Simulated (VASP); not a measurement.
Level of theory: PBE GGA, VASP's PBE PAW potentials (set 64) (plane waves; VASP).

VASP ran on this input.

POSCAR:
```
Te2Mo
1
    3.5011120000     0.0000000000     0.0000000000
   -1.7505560000     3.0320510000     0.0000000000
    0.0000000000     0.0000000000    14.3826550000
Te Mo
4 2
Direct
  0.3333330000   0.6666670000   0.6278200000
  0.6666670000   0.3333330000   0.3721800000
  0.6666670000   0.3333330000   0.1278200000
  0.3333330000   0.6666670000   0.8721800000
  0.3333330000   0.6666670000   0.2500000000
  0.6666670000   0.3333330000   0.7500000000
```

KPOINTS:
```
kpoints
0
G
 6 6 2
0 0 0
```

**INCAR**
```
ALGO = Normal
EDIFF = 1E-6
ENCUT = 300
GGA = PE
ISIF = 2
ISMEAR = 0
LASPH = T
LCHARG = F
LMAXMIX = 4
LREAL = F
LWAVE = F
NELM = 100
PREC = Accurate
SIGMA = 0.01
SYSTEM = Te2Mo
```

POTCAR, in this order: Te Mo_sv (PBE.64 set). Program: vasp_std.

The resulting files:

### OSZICAR
```
       N       E                     dE             d eps       ncg     rms          rms(c)
DAV:   1     0.276214029910E+03    0.27621E+03   -0.21391E+04  1132   0.970E+02
DAV:   2    -0.202223544648E+02   -0.29644E+03   -0.28906E+03  1105   0.274E+02
DAV:   3    -0.365768708436E+02   -0.16355E+02   -0.16225E+02  1046   0.541E+01
DAV:   4    -0.370316171276E+02   -0.45475E+00   -0.45333E+00  1161   0.883E+00
DAV:   5    -0.370446431137E+02   -0.13026E-01   -0.13021E-01  1102   0.142E+00    0.229E+01
DAV:   6    -0.362740005325E+02    0.77064E+00   -0.73867E+00  1025   0.135E+01    0.941E+00
DAV:   7    -0.362186455668E+02    0.55355E-01   -0.69087E+00   941   0.106E+01    0.630E+00
DAV:   8    -0.358696770012E+02    0.34897E+00   -0.15528E+00  1032   0.556E+00    0.295E+00
DAV:   9    -0.358712439281E+02   -0.15669E-02   -0.24368E-01  1135   0.217E+00    0.114E+00
DAV:  10    -0.358659379749E+02    0.53060E-02   -0.37651E-02  1092   0.993E-01    0.287E-01
DAV:  11    -0.358663005699E+02   -0.36260E-03   -0.17751E-03  1108   0.216E-01    0.195E-01
DAV:  12    -0.358662213906E+02    0.79179E-04   -0.31239E-04  1009   0.809E-02    0.967E-02
DAV:  13    -0.358662137679E+02    0.76227E-05   -0.55322E-05  1029   0.383E-02    0.637E-02
DAV:  14    -0.358662148255E+02   -0.10577E-05   -0.11979E-05   993   0.145E-02    0.343E-02
DAV:  15    -0.358662142906E+02    0.53493E-06   -0.15176E-06   703   0.619E-03
   1 F= -.35866214E+02 E0= -.35866214E+02  d E =-.352511-175
```

**OUTCAR**
```
------------------------ aborting loop because EDIFF is reached ----------------------------------------
  FORCE on cell =-STRESS in cart. coord.  units (eV):
  Direction    XX          YY          ZZ          XY          YZ          ZX
  --------------------------------------------------------------------------------------
  Total        5.1112013      5.1111982      7.8852893      0.0000000     -0.0000000      0.0000000
  in kB       53.6354591     53.6354261     82.7459303      0.0000000     -0.0000000      0.0000000
  external PRESSURE =      63.3389385 kB  Pullay stress =       0.0000000 kB
  volume of cell :      152.68
      direct lattice vectors                 reciprocal lattice vectors
     3.501112000  0.000000000  0.000000000     0.285623539  0.164904878  0.000000000
    -1.750556000  3.032051000  0.000000000     0.000000000  0.329809756  0.000000000
     0.000000000  0.000000000 14.382655000     0.000000000  0.000000000  0.069528192
 POSITION                                       TOTAL-FORCE (eV/Angst)
 -----------------------------------------------------------------------------------
     -0.00000      2.02137      9.02972        -0.000000      0.000000     -1.052062
      1.75056      1.01068      5.35294        -0.000000     -0.000000      1.052062
      1.75056      1.01068      1.83839        -0.000000     -0.000000     -1.052062
     -0.00000      2.02137     12.54426        -0.000000      0.000000      1.052062
     -0.00000      2.02137      3.59566         0.000000      0.000000      0.000000
      1.75056      1.01068     10.78699         0.000000     -0.000000      0.000000
 -----------------------------------------------------------------------------------
    total drift:                               -0.001521      0.000590     -0.000025
  FREE ENERGIE OF THE ION-ELECTRON SYSTEM (eV)
  ---------------------------------------------------
  free  energy   TOTEN  =       -35.8662142906 eV

  energy  without entropy=      -35.8662142906  energy(sigma->0) =      -35.86621429
```
(Selected blocks of OUTCAR.)

At this cut-off the stress carries a Pulay error, which pulls relaxed volumes low.

The structure is a computed database's entry for 2H-MoTe2 with its cell rescaled. It is compressed here, hence the large forces and the positive pressure; how the phase stands against other phases isn't given here. The cell was not relaxed at this level.
